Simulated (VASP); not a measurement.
Calculation: RPBE GGA, VASP's PBE PAW potentials (set 64) (plane waves; VASP 6.6.1).

Input for VASP

POSCAR:
```
TlBr
1
    4.2014005354     0.0000000000     0.0000000000
    0.0000000000     4.2014005354     0.0000000000
    0.0000000000     0.0000000000     4.2014005354
Tl Br
1 1
Direct
  0.0000000000   0.0000000000   0.0000000000
  0.5000000000   0.5000000000   0.5000000000
```

KPOINTS:
```
k-points along high-symmetry lines
15
Line-mode
Reciprocal
  0.000000   0.000000   0.000000 ! GAMMA
  0.000000   0.500000   0.000000 ! X

  0.000000   0.500000   0.000000 ! X
  0.500000   0.500000   0.000000 ! M

  0.500000   0.500000   0.000000 ! M
  0.000000   0.000000   0.000000 ! GAMMA

  0.000000   0.000000   0.000000 ! GAMMA
  0.500000   0.500000   0.500000 ! R

  0.500000   0.500000   0.500000 ! R
  0.000000   0.500000   0.000000 ! X

  0.500000   0.500000   0.500000 ! R
  0.500000   0.500000   0.000000 ! M
```

INCAR:
```
SYSTEM = TlBr
PREC = Accurate; ENCUT = 520; LREAL = .FALSE.
LASPH = .TRUE.; ICHARG = 11
EDIFF = 1E-7; NELM = 100; ALGO = Normal
LMAXMIX = 4
ISMEAR = 0; SIGMA = 0.05
GGA = RP
LWAVE = .FALSE.; LCHARG = .FALSE.; LORBIT = 11
```

POTCAR, in this order: Tl_d Br (PBE.64 set). Program: vasp_std. Read from the step before: CHGCAR.

Output

File OUTCAR:
```
 ion  position               nearest neighbor table
   1  0.000  0.000  0.000-
   2  0.500  0.500  0.500-
  LATTYP: Found a simple cubic cell.
 ALAT       =     4.2014005354
 Subroutine PRICEL returns:
 Original cell was already a primitive cell.
 Subroutine GETGRP returns: Found 48 space group operations
The static configuration has the point symmetry O_h .
The dynamic configuration has the point symmetry O_h .
 Subroutine INISYM returns: Found 48 space group operations
   k-points           NKPTS =     90   k-points in BZ     NKDIM =     90   number of bands    NBANDS=     14
   number of dos      NEDOS =    301   number of ions     NIONS =      2
   total plane-waves  NPLWV =  32768
   dimension x,y,z NGX =    32 NGY =   32 NGZ =   32
   dimension x,y,z NGXF=    64 NGYF=   64 NGZF=   64
   ions per type =               1   1
   PREC   = accura    normal or accurate (medium, high low for compatibility)
   ISTART =      0    job   : 0-new  1-cont  2-samecut
   ICHARG =     11    charge: 1-file 2-atom 10-const
   ISPIN  =      1    spin polarized calculation?
   LNONCOLLINEAR =      F non collinear calculations
   LSORBIT =      F    spin-orbit coupling
   INIWAV =      1    electr: 0-lowe 1-rand  2-diag
   ENCUT  =  520.0 eV  38.22 Ry    6.18 a.u.   7.81  7.81  7.81*2*pi/ulx,y,z
...
```

File OSZICAR:
```
       N       E                     dE             d eps       ncg     rms          rms(c)
DAV:   1     0.966400937844E+02    0.96640E+02   -0.96464E+03  2544   0.121E+03
DAV:   2    -0.711102051507E+00   -0.97351E+02   -0.94181E+02  3150   0.241E+02
DAV:   3    -0.488671033604E+01   -0.41756E+01   -0.41692E+01  2796   0.436E+01
DAV:   4    -0.491256561590E+01   -0.25855E-01   -0.25853E-01  3084   0.421E+00
DAV:   5    -0.491282144334E+01   -0.25583E-03   -0.25583E-03  2886   0.419E-01
DAV:   6    -0.491282726481E+01   -0.58215E-05   -0.58214E-05  3072   0.595E-02
DAV:   7    -0.491282744021E+01   -0.17541E-06   -0.17543E-06  3006   0.977E-03
DAV:   8    -0.491282744536E+01   -0.51466E-08   -0.51348E-08  2270   0.171E-03
   1 F= -.49128274E+01 E0= -.49128274E+01  d E =-.374840E-16
```

### OUTCAR
```
 val. band max:        0.9589378382   @ k =   0.0000   0.5000   0.0000

 cond. band min:       3.3498280639   @ k =   0.0000   0.5000   0.0000



 k-point     1 :       0.0000    0.0000    0.0000
  band No.  band energies     occupation
      1     -11.8960      2.00000
      2      -9.0000      2.00000
      3      -9.0000      2.00000
      4      -8.8920      2.00000
      5      -8.8920      2.00000
      6      -8.8920      2.00000
      7      -3.3011      2.00000
      8       0.2950      2.00000
      9       0.2950      2.00000
     10       0.2950      2.00000
     11       7.7119      0.00000
     12       7.7119      0.00000
     13       7.7119      0.00000
     14       8.5225      0.00000

 k-point     2 :       0.0000    0.0357    0.0000
  band No.  band energies     occupation
      1     -11.8944      2.00000
      2      -9.0000      2.00000
      3      -8.9990      2.00000
      4      -8.8924      2.00000
      5      -8.8924      2.00000
      6      -8.8920      2.00000
      7      -3.3057      2.00000
      8       0.2969      2.00000
      9       0.2989      2.00000
     10       0.2989      2.00000
     11       7.5539      0.00000
     12       7.7005      0.00000
     13       7.7005      0.00000
     14       8.5307      0.00000

 k-point     3 :       0.0000    0.0714    0.0000
  band No.  band energies     occupation
      1     -11.8896      2.00000
      2      -8.9998      2.00000
      3      -8.9961      2.00000
      4      -8.8935      2.00000
      5      -8.8935      2.00000
      6      -8.8919      2.00000
      7      -3.3193      2.00000
      8       0.3030      2.00000
      9       0.3105      2.00000
     10       0.3105      2.00000
     11       7.2119      0.00000
     12       7.6667      0.00000
     13       7.6667      0.00000
     14       8.5551      0.00000

 k-point     4 :       0.0000    0.1071    0.0000
  band No.  band energies     occupation
      1     -11.8819      2.00000
...
```

The density is held fixed in this step, so its total energy and stress have no physical meaning. Unless said otherwise, spin-orbit coupling is left out, though it shifts the bands of the heavy elements here.

The compound is TlBr in the CsCl type structure. It was relaxed first, which changed the volume by +17 %.
